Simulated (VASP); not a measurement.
These are PBE GGA, VASP's PBE PAW potentials (set 64) (plane waves; VASP) values and carry that method's errors.

Input for VASP

**POSCAR**
```
Cu3N
1.0
  3.7498600000   0.0000000000   0.0000000000
  0.0000000000   3.7498600000   0.0000000000
  0.0000000000   0.0000000000   3.7498600000
Cu N
3 1
direct
  0.0000000000   0.0000000000   0.5000000000
  0.5000000000   0.0000000000   0.0000000000
  0.0000000000   0.5000000000   0.0000000000
  0.0000000000   0.0000000000   0.0000000000
```

File KPOINTS:
```
Automatic mesh
0
Gamma
6 6 6
0 0 0
```

**INCAR**
```
# general
SYSTEM  = Cu3N
PREC    = Accurate
ENCUT   = 400
LREAL   = .False.   # projection in real space or not
LASPH   = .True.

# electronic loop
EDIFF   = 1E-6
NELM    = 100   # most electronic steps
ALGO    = Normal   # blocked Davidson
LMAXMIX = 4

# smearing
ISMEAR  = -1   # Fermi-Dirac
SIGMA   = 0.136   # width (eV)

# functional
GGA     = PE   # PBE

# ions
IBRION  = 2   # conjugate gradients
NSW     = 50   # most ionic steps
ISIF    = 3
EDIFFG  = -0.01

# output
LWAVE   = .False.
LCHARG  = .False.
```

POTCAR, in this order: Cu N (PBE.64 set). Program: vasp_std.

At this cut-off the stress carries a Pulay error, which pulls relaxed volumes low. Energy and stress use the plane-wave basis of the starting cell.

Task: Estimate the energy per atom (σ→0), volume per atom, band gap (on the k-mesh).

Result: 
| Quantity | Result |
|---|---|
| energy per atom (σ→0) | -4.586 eV/atom |
| band gap (on the k-mesh) | 0.21 eV |
| volume per atom | 13.82 Å³/atom |

OSZICAR:
```
...
DAV:   4    -0.183614612293E+02    0.70577E-02   -0.69622E-02  1131   0.225E+00    0.662E-01
DAV:   5    -0.183578876776E+02    0.35736E-02   -0.36904E-02  1443   0.451E+00    0.335E-01
DAV:   6    -0.183544398577E+02    0.34478E-02   -0.12041E-02  1368   0.233E+00    0.701E-02
DAV:   7    -0.183544226897E+02    0.17168E-04   -0.14689E-03  1294   0.302E-01    0.259E-02
DAV:   8    -0.183544251269E+02   -0.24373E-05   -0.48556E-05  1342   0.719E-02    0.233E-02
DAV:   9    -0.183544168305E+02    0.82964E-05   -0.16955E-05  1229   0.539E-02    0.439E-03
DAV:  10    -0.183544163378E+02    0.49271E-06   -0.66196E-07   600   0.129E-02
   3 F= -.18354416E+02 E0= -.18344148E+02  d E =-.515519E-01
```

The structure comes from a computed database's Cu3N entry; how it stands against other phases isn't given here. This run relaxes it. Symmetry was kept, so distortions that lower it aren't found. The run is one of a series of settings (EDIFFG = -0.01, IBRION = 2, ISIF = 3, NSW = 50 against the base run), some of them coarse on purpose.
